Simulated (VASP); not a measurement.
Input:

```yaml
crystal:
  lattice:
    - [0.00000, 2.20530, 2.20530]
    - [2.20530, 0.00000, 2.20530]
    - [2.20530, 2.20530, 0.00000]
  atoms:
    - { symbol: Nb, position: [0.00000, 0.00000, 0.00000] }
    - { symbol: N, position: [0.50000, 0.50000, 0.50000] }
```

Method: r2SCAN meta-GGA, VASP's PBE PAW potentials (set 64) (plane waves; VASP). Run with 520 eV cut-off, 16×16×16 Γ-centred mesh, tetrahedra with Blöchl corrections, potentials Nb_sv N.

Task: What does the run give for the energy per atom (σ→0), band gap (over mesh and band path) with the smallest direct gap where there is one?

Result: 
The band gap (over mesh and band path) comes out as none (metal, semimetal or under 0.01 eV) and the energy per atom (σ→0) is -18.128 eV/atom.

The absolute energy has meaning only against runs of the same code, potentials and settings.

The compound is NbN in the rock salt structure, the cubic δ form, which competes with hexagonal ones. It was relaxed first. VASP warned that the highest band is occupied, so more bands are needed.
